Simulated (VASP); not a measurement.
Here is the system:

```
CELL_PARAMETERS angstrom
      3.28612     0.00000     0.00000
      0.00000     4.64728     0.00000
      0.00000     0.00000    24.88190
ATOMIC_POSITIONS crystal
  Hf 0.00000 0.00000 0.33491
  Hf 0.50000 0.50000 0.40095
  Hf 0.00000 0.00000 0.46698
  Hf 0.50000 0.50000 0.53302
  Hf 0.00000 0.00000 0.59905
  Hf 0.50000 0.50000 0.66509
  C  0.50000 0.00000 0.40095
  C  0.00000 0.50000 0.33491
  C  0.50000 0.00000 0.53302
  C  0.00000 0.50000 0.46698
  C  0.50000 0.00000 0.66509
  C  0.00000 0.50000 0.59905
```

Computed with PBE GGA, VASP's PBE PAW potentials (set 64) (plane waves; VASP). Settings: PREC = Normal, EDIFF = 1E-5, 450 eV cut-off, 8×6×1 Γ-centred mesh, first-order Methfessel-Paxton smearing of 0.10 eV, potentials Hf_pv C.

Problem. The ions are relaxed. What does this cell relax into?

Solution. 
```
CELL_PARAMETERS angstrom
      3.28612     0.00000     0.00000
      0.00000     4.64728     0.00000
      0.00000     0.00000    24.88190
ATOMIC_POSITIONS crystal
  Hf 0.00000 0.00000 0.34100
  Hf 0.50000 0.50000 0.39913
  Hf 0.00000 0.00000 0.46914
  Hf 0.50000 0.50000 0.53086
  Hf 0.00000 0.00000 0.60087
  Hf 0.50000 0.50000 0.65900
  C  0.50000 0.00000 0.39812
  C  0.00000 0.50000 0.33815
  C  0.50000 0.00000 0.53180
  C  0.00000 0.50000 0.46820
  C  0.50000 0.00000 0.66185
  C  0.00000 0.50000 0.60188
```

Problem. How much energy does the relaxation gain?

Solution. The energy (σ→0) changes by -50.9 meV/atom, in 13 ionic steps.

The cell is a thin slab with vacuum, built from HfC (rock salt): (110) face.
